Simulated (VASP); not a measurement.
## ZnHgSeS with vdW-DF-cx: from relaxation to properties

Wanted: the relaxed cell of ZnHgSeS and its properties. The steps: rough relaxation of the start cell, full relaxation (vdW-DF-cx), single point with fields (vdW-DF-cx), bands along the symmetry lines (vdW-DF-cx), total and projected DOS (vdW-DF-cx) and independent-particle dielectric function (vdW-DF-cx). The cell is invented: it takes the structure of a Materials Project entry for Zn2SeS (space group 160 there), with some of its atoms replaced by other elements, volume scaled by an estimate. It may not be a known or stable phase. The atoms of the start are displaced at random from the sites of a R3m cell.

Method: vdW-DF-cx; plane waves and PAW (Hg, Se, Zn, S); invented cell, in VASP 6.6.1.

## (1) The starting structure

Before any relaxation, the start is as follows. It takes space group P1 (No. 1, triclinic). Conventional cell: a = 4.085 Å, b = 4.085 Å, c = 7.079 Å, α = 73.23°, β = 73.23°, γ = 60.00°. Hg has 3 S at 2.47 to 2.49 Å and 1 Se at 2.53 Å nearest. Nearest to Se lie 3 Zn at 2.51 to 2.57 Å and 1 Hg at 2.53 Å. Nearest to Zn lie 1 S at 2.43 Å and 3 Se at 2.51 to 2.57 Å. Nearest to S lie 1 Zn at 2.43 Å and 3 Hg at 2.47 to 2.49 Å. It derives from Zn2SeS. it takes the structure of a Materials Project entry for Zn2SeS (space group 160 there), with some of its atoms replaced by other elements, volume scaled by an estimate. Farther neighbours and most contacts between anions are not listed.

## (2) Rough relaxation of the start cell

The start is only an estimate, so a cheap relaxation brings it near a minimum before any careful run. vdW-DF-cx takes its exchange from the same plasmon model as its correlation. LUSE_VDW switches on a nonlocal correlation term for dispersion.

INCAR reads:

```
SYSTEM = ZnHgSeS
PREC = Normal
ENCUT = 400
EDIFF = 1E-05
NELM = 60
ISMEAR = 0
SIGMA = 0.05
LREAL = .FALSE.
ALGO = Fast
GGA = CX
AGGAC = 0
LUSE_VDW = .TRUE.
LASPH = .TRUE.
NBANDS = 24
LORBIT = 11
LWAVE = .FALSE.
LCHARG = .FALSE.
KPAR = 2
IBRION = 2
NSW = 40
ISIF = 3
EDIFFG = -0.04
```

POSCAR reads:

```
ZnHgSeS
1.0
    2.0426150000      1.1793040000      6.6740100000
   -2.0426150000      1.1793040000      6.6740100000
    0.0000000000     -2.3586090000      6.6740100000
Hg Se Zn S
1 1 1 1
Direct
    0.4990860000      0.4963800000      0.4942890000
    0.6289150000      0.6210610000      0.6195260000
    0.0028070000      0.0118900000     -0.0029600000
    0.1282310000      0.1217170000      0.1260400000
```

KPOINTS reads:

```
Automatic mesh
0
Gamma
5 5 5
0 0 0
```

Potentials, in the order of the species: Hg, Se, Zn and S (PBE family, release 64).

On the command line:

```console
> mpirun -np 2 vasp_std
```

The log of the run:

```text
[banner, memory and clock lines left out]
running    2 mpi-ranks, on    1 nodes
 distrk:  each k-point on    1 cores,    2 groups
 distr:  one band on    1 cores,    1 groups

 POSCAR found type information on POSCAR HgSeZnS
 POSCAR found :  4 types and       4 ions
|                                                                             |
|               ----> ADVICE to this user running VASP <----                  |
|                                                                             |
|     You have switched on vdW-DFT.                                           |
|     This routine was written and supplied by Jiri Klimes. We recommend      |
|     that you carefully read and cite the following publications:            |
|       J. Klimes, D.R. Bowler, A. Michelides                                 |
|          J. Phys.: Cond Matt. 22 022201 (2010)                              |
|       J. Klimes, D.R. Bowler, A. Michelides                                 |
|          Phys. Rev. B. 83, 195131 (2011)                                    |
|     and references therein.                                                 |
|                                                                             |

|                                                                             |
|               ----> ADVICE to this user running VASP <----                  |
|                                                                             |
|     You enforced a specific xc type in the INCAR file but a different       |
|     [... a line on the potential file left out ...]
|     I HOPE YOU KNOW WHAT YOU ARE DOING!                                     |
|                                                                             |

 LDA part: xc-table for (Slater+PW92), standard interpolation
 POSCAR, INCAR and KPOINTS ok, starting setup
 FFT: planning ... GRIDC
 FFT: planning ... GRID_SOFT
 FFT: planning ... GRID
 WAVECAR not read
 entering main loop
       N       E                     dE             d eps       ncg     rms          rms(c)
DAV:   1     0.240084732756E+03    0.24008E+03   -0.14723E+04  3024   0.129E+03
DAV:   2     0.140781150432E+02   -0.22601E+03   -0.21784E+03  3344   0.319E+02
DAV:   3    -0.228549640901E+01   -0.16364E+02   -0.16286E+02  3752   0.920E+01
DAV:   4    -0.250643948421E+01   -0.22094E+00   -0.22084E+00  3416   0.112E+01
DAV:   5    -0.250976068430E+01   -0.33212E-02   -0.33208E-02  3816   0.128E+00    0.124E+01
RMM:   6    -0.180028671950E+01    0.70947E+00   -0.17889E+00  3024   0.893E+00    0.977E+00
RMM:   7    -0.177830841859E+01    0.21978E-01   -0.68437E-01  3024   0.507E+00    0.290E+00
RMM:   8    -0.177059921923E+01    0.77092E-02   -0.10823E-01  3024   0.310E+00    0.724E-01
RMM:   9    -0.176779155123E+01    0.28077E-02   -0.20325E-02  3034   0.129E+00    0.195E-01
RMM:  10    -0.176798285900E+01   -0.19131E-03   -0.44014E-03  3039   0.479E-01    0.123E-01
RMM:  11    -0.176811001874E+01   -0.12716E-03   -0.11661E-03  3079   0.296E-01    0.470E-02
RMM:  12    -0.176814069507E+01   -0.30676E-04   -0.39126E-04  3071   0.168E-01    0.106E-02
RMM:  13    -0.176815482570E+01   -0.14131E-04   -0.15026E-04  3105   0.930E-02    0.129E-02
RMM:  14    -0.176815748920E+01   -0.26635E-05   -0.33366E-05  2283   0.425E-02
   1 F= -.17681575E+01 E0= -.17679801E+01  d E =-.176816E+01
 curvature:   0.00 expect dE= 0.000E+00 dE for cont linesearch  0.000E+00
 trial: gam= 0.00000 g(F)=  0.234E+00 g(S)=  0.175E-01 ort = 0.000E+00 (trialstep = 0.100E+01)
 search vector abs. value=  0.252E+00
 bond charge predicted
       N       E                     dE             d eps       ncg     rms          rms(c)
DAV:   1    -0.205989427585E+01   -0.29174E+00   -0.15170E+01  3040   0.335E+01    0.360E+00
RMM:   2    -0.194532627639E+01    0.11457E+00   -0.12133E+00  3024   0.979E+00    0.175E+00
RMM:   3    -0.193794447452E+01    0.73818E-02   -0.16065E-01  3024   0.279E+00    0.148E+00
RMM:   4    -0.193348110806E+01    0.44634E-02   -0.33128E-02  3024   0.162E+00    0.752E-01
RMM:   5    -0.193173117561E+01    0.17499E-02   -0.10864E-02  3024   0.966E-01    0.136E-01
RMM:   6    -0.193181634460E+01   -0.85169E-04   -0.24711E-03  3040   0.364E-01    0.750E-02
RMM:   7    -0.193183311688E+01   -0.16772E-04   -0.72039E-04  3037   0.258E-01    0.411E-02
RMM:   8    -0.193184567565E+01   -0.12559E-04   -0.21424E-04  3098   0.112E-01    0.220E-02
RMM:   9    -0.193185031494E+01   -0.46393E-05   -0.62609E-05  2735   0.533E-02
   2 F= -.19318503E+01 E0= -.19316365E+01  d E =-.163693E+00
[... from here on, the cycles between the ionic steps are left out ...]
   3 F= -.19555634E+01 E0= -.19553499E+01  d E =-.187406E+00
   4 F= -.19882228E+01 E0= -.19881870E+01  d E =-.326593E-01
   5 F= -.19884041E+01 E0= -.19883636E+01  d E =-.328407E-01
   6 F= -.19884347E+01 E0= -.19883876E+01  d E =-.328713E-01
   7 F= -.19884503E+01 E0= -.19884064E+01  d E =-.328869E-01
   8 F= -.19962043E+01 E0= -.19961758E+01  d E =-.775401E-02
   9 F= -.19997624E+01 E0= -.19997438E+01  d E =-.113121E-01
  10 F= -.20001369E+01 E0= -.20001213E+01  d E =-.116866E-01
  11 F= -.20010539E+01 E0= -.20010356E+01  d E =-.916999E-03
  12 F= -.20010586E+01 E0= -.20010402E+01  d E =-.921679E-03
 curvature:  -0.83 expect dE=-0.341E-03 dE for cont linesearch -0.133E-07
 trial: gam= 0.34641 g(F)=  0.378E-03 g(S)=  0.341E-04 ort =-0.457E-05 (trialstep = 0.142E+01)
 search vector abs. value=  0.565E-03
 bond charge predicted
       N       E                     dE             d eps       ncg     rms          rms(c)
DAV:   1    -0.200200272528E+01   -0.94355E-03   -0.20072E-01  3032   0.265E+00    0.157E-01
RMM:   2    -0.200166610529E+01    0.33662E-03   -0.22874E-03  3024   0.375E-01    0.847E-02
RMM:   3    -0.200153885535E+01    0.12725E-03   -0.64394E-04  3024   0.167E-01    0.412E-02
RMM:   4    -0.200152469028E+01    0.14165E-04   -0.14314E-04  3066   0.100E-01    0.204E-02
RMM:   5    -0.200152141175E+01    0.32785E-05   -0.28252E-05  2118   0.495E-02
  13 F= -.20015214E+01 E0= -.20015016E+01  d E =-.462848E-03
 trial-energy change:   -0.000463  1 .order   -0.000447   -0.000584   -0.000310
 step:   3.0280(harm=  3.0280)  dis= 0.00812  next Energy=    -2.001681 (dE=-0.622E-03)
 reached required accuracy - stopping structural energy minimisation
```

Elapsed: 15 min, on 2 MPI ranks of Intel Xeon Platinum 8559C (Emerald Rapids), shared host; peak memory 1.1 GiB.

The logs omit lines about the potential files and the build; timing stands in the text.

From OUTCAR (step 2):

```text
ion  position               nearest neighbor table
   1  0.499  0.496  0.494-   4 2.47   4 2.48   4 2.49   2 2.53
   2  0.629  0.621  0.620-   3 2.51   1 2.53   3 2.55   3 2.57
   3  0.003  0.012  0.997-   4 2.43   2 2.51   2 2.55   2 2.57
   4  0.128  0.122  0.126-   3 2.43   1 2.47   1 2.48   1 2.49

  LATTYP: Found a trigonal (rhomboedric) cell.
 ALAT       =     7.0785198624
 COS(alpha) =     0.8334601691

 Subroutine GETGRP returns: Found  1 space group operations
 (whereof  1 operations were pure point group operations)

The static configuration has the point symmetry C_1 .

 Found     63 irreducible k-points:

   k-points           NKPTS =     63   k-points in BZ     NKDIM =     63   number of bands    NBANDS=     24

   dimension x,y,z NGX =    36 NGY =   36 NGZ =   36
   dimension x,y,z NGXF=    72 NGYF=   72 NGZF=   72

   ENCUT  =  400.0 eV  29.40 Ry    5.42 a.u.  11.54 11.54 11.54*2*pi/ulx,y,z

   NELECT =      36.0000    total number of electrons

 k-points in reciprocal lattice and weights: Automatic mesh
   0.00000000  0.00000000  0.00000000       0.008
   0.20000000  0.00000000  0.00000000       0.016
   0.00000000  0.20000000  0.00000000       0.016
   0.00000000  0.00000000  0.20000000       0.016
   0.40000000 -0.00000000  0.00000000       0.016
  -0.00000000  0.40000000  0.00000000       0.016
   0.00000000  0.00000000  0.40000000       0.016
   0.20000000  0.20000000  0.00000000       0.016
  -0.20000000 -0.00000000 -0.20000000       0.016
[...]
0.40000000 -0.40000000  0.40000000       0.016
   0.40000000  0.40000000 -0.40000000       0.016

 average (electrostatic) potential at core
       1 -40.8583       2 -56.0535       3 -36.8937       4 -89.4352

 E-fermi :   1.7795

 k-point     1 :       0.0000    0.0000    0.0000
  band No.  band energies     occupation
    ...
     14       0.6683      2.00000
     15       0.6722      2.00000
     16       1.5665      2.00000
     17       1.6874      1.99085
     18       1.6951      1.98311
     19       1.8582      0.02604
     20       3.8045      0.00000
     21       7.4330      0.00000
     22       7.4428      0.00000
     23       7.4972      0.00000
    ...

 k-point     2 :       0.2000    0.0000    0.0000
  band No.  band energies     occupation
    ...
     14      -0.7509      2.00000
     15      -0.2737      2.00000
     16       0.3607      2.00000
     17       1.1702      2.00000
     18       1.1732      2.00000
     19       3.6312      0.00000
     20       5.0535      0.00000
     21       6.7220      0.00000
     22       7.4029      0.00000
     23       8.1963      0.00000
    ...

 k-point     3 :       0.0000    0.2000    0.0000
  band No.  band energies     occupation
    ...
     14      -0.7520      2.00000
     15      -0.2729      2.00000
     16       0.3623      2.00000
     17       1.1682      2.00000
     18       1.1772      2.00000
     19       3.6308      0.00000
     20       5.0580      0.00000
     21       6.7243      0.00000
     22       7.3970      0.00000
     23       8.1879      0.00000
    ...

Total vdW correction in eV:      6.5666457

  Total       -0.0412518      0.0113225      0.0088284      0.0216825      0.0179063     -0.0173456
  in kB       -0.6832578      0.1875352      0.1462258      0.3591295      0.2965838     -0.2872962
  external PRESSURE =      -0.1164989 kB  Pullay stress =       0.0000000 kB

  energy-cutoff  :      400.00
  volume of cell :       96.73
      direct lattice vectors                 reciprocal lattice vectors
     2.048667124  1.180485892  6.665427299     0.244227577  0.141171845  0.049960431
    -2.046551841  1.181940783  6.664626959    -0.244146880  0.140998276  0.050068690
     0.002317182 -2.362754955  6.665045727    -0.000110018 -0.282169344  0.050007645

 POSITION                                       TOTAL-FORCE (eV/Angst)
 -----------------------------------------------------------------------------------
      0.01078      0.00302      9.97110        -0.005496      0.006976      0.013925
      0.00320      0.01665     12.61494         0.004372     -0.007247     -0.022351
      0.00222     -2.34596      6.69934        -0.001557      0.003846      0.031397
      0.00800      0.00600      2.35342         0.002681     -0.003575     -0.022972
 -----------------------------------------------------------------------------------
    total drift:                                0.000535     -0.000117     -0.010277

  FREE ENERGIE OF THE ION-ELECTRON SYSTEM (eV)
  ---------------------------------------------------
  free  energy   TOTEN  =        -2.0015214117 eV

  energy  without entropy=       -2.0014818839  energy(sigma->0) =       -2.00150165

Total vdW correction in eV:      6.5666114

 reached required accuracy - stopping structural energy minimisation

 total charge
# of ion       s       p       d       tot
------------------------------------------
    1        0.682   0.418   9.395  10.495
    2        1.445   2.373   0.029   3.847
    3        0.531   0.440   9.788  10.760
    4        1.335   2.341   0.000   3.676
--------------------------------------------------
tot          3.993   5.572  19.212  28.777

[... 3 further parts left out ...]
```

CONTCAR:

```
ZnHgSeS
   1.00000000000000
     2.0486671244366121    1.1804858922950074    6.6654272992961898
    -2.0465518409815853    1.1819407828653894    6.6646269592289924
     0.0023171820473090   -2.3627549550704230    6.6650457270884340
  Hg              Se              Zn              S
     1     1     1     1
Direct
     0.5012207702967424    0.4970329806751823    0.4977774489440420
     0.6333804830674200    0.6331792747549582    0.6261452653126318
     0.0040593393763038    0.0041099051437422    0.9969768966085132
     0.1203784072595282    0.1167258394261146    0.1159953891348172
```

The gap is read on the k-mesh alone, so it is an upper bound where the band edges lie off the mesh. This relaxation is a rough one on cheap settings, only to bring the start near its minimum. The PAW data sets were made with PBE, which is usual practice but a small mismatch for other functionals.

Step by step:

| step | energy less that of the first step (eV) | largest force (eV/Å) | pressure (GPa) | volume (Å³) |
| --- | --- | --- | --- | --- |
| 1 | 0.0000 | 1.6799 | 1.13 | 96.46 |
| 2 | -0.1637 | 0.7134 | -0.94 | 98.84 |
| 3 | -0.1874 | 0.3250 | -1.79 | 100.23 |
| 4 | -0.2201 | 0.2944 | 0.21 | 96.39 |
| 5 | -0.2202 | 0.3043 | 0.31 | 96.54 |
| 6 | -0.2203 | 0.3036 | 0.06 | 96.74 |
| 7 | -0.2203 | 0.2967 | 0.30 | 96.65 |
| 8 | -0.2280 | 0.1836 | 0.00 | 96.68 |
| 9 | -0.2316 | 0.0798 | -0.08 | 96.70 |
| 10 | -0.2320 | 0.0448 | -0.01 | 96.71 |
| 11 | -0.2329 | 0.0466 | 0.04 | 96.69 |
| 12 | -0.2329 | 0.0513 | 0.02 | 96.69 |
| 13 | -0.2334 | 0.0317 | -0.01 | 96.73 |

| cell as run | before | after | change |
| --- | --- | --- | --- |
| a (Å) | 7.079 | 7.072 | -0.1 % |
| b (Å) | 7.079 | 7.071 | -0.1 % |
| c (Å) | 7.079 | 7.071 | -0.1 % |
| α (°) | 33.54 | 33.66 | +0.3 % |
| β (°) | 33.54 | 33.63 | +0.3 % |
| γ (°) | 33.54 | 33.66 | +0.3 % |
| volume (Å³/atom) | 24.12 | 24.18 | +0.3 % |

The atoms that moved most (Å, as changes of fractional coordinates times the final cell):

| atom | dx | dy | dz | length |
| --- | --- | --- | --- | --- |
| Se2 | -0.016 | 0.004 | 0.155 | 0.155 |
| S4 | -0.006 | 0.009 | -0.153 | 0.153 |
| Zn3 | 0.018 | -0.008 | -0.044 | 0.048 |
| Hg1 | 0.003 | -0.005 | 0.042 | 0.042 |

The relaxed structure:

```
Hg Se Zn S
1.0
     2.04867    1.18049    6.66543
    -2.04655    1.18194    6.66463
     0.00232   -2.36275    6.66505
Hg Se Zn S
1 1 1 1
Direct
  0.50122 0.49703 0.49778
  0.63338 0.63318 0.62615
  0.00406 0.00411 0.99698
  0.12038 0.11673 0.11600
```

This step gave:

| Quantity | Value |
| --- | --- |
| electrons | 36 |
| bands | 24 |
| irreducible k-points | 63 |
| symmetry operations | 1 |
| free energy (TOTEN) | -2.002 eV |
| Fermi energy | 1.780 eV |
| pressure | -0.01165 GPa |
| metallic | no |
| valence top at k | 0, 0, 0 |
| conduction bottom at k | 0, 0, 0 |
| least direct gap at k | 0, 0, 0 |
| SCF cycles over all ionic steps | 87 |
| gap on the k-mesh | 0.1631 eV |
| least direct gap on the k-mesh | 0.1631 eV |

It ends with a largest force of 0.032 eV/Å and a pressure of -0.01 GPa.

[end of part 1 of 4]

[Lines on the potential files, build, host, timing and source positions are cut from VASP's logs without a mark.]

[Logs are printed without paths, hosts, clocks, repeated set-up lines and the standing remarks that a program may print on its own settings, such as how far it seeks lower states.]

[Hosts, paths, dates, database ids (printed as entryN), source tags and the programs' standing remarks are cut or masked in the printed files.]

[A measured line is paired with the nearest computed mode of its activity, which favours agreement.]

[In band tables of VASP the shares of atoms and orbitals are scaled to a sum of 1 inside the atoms' spheres.]
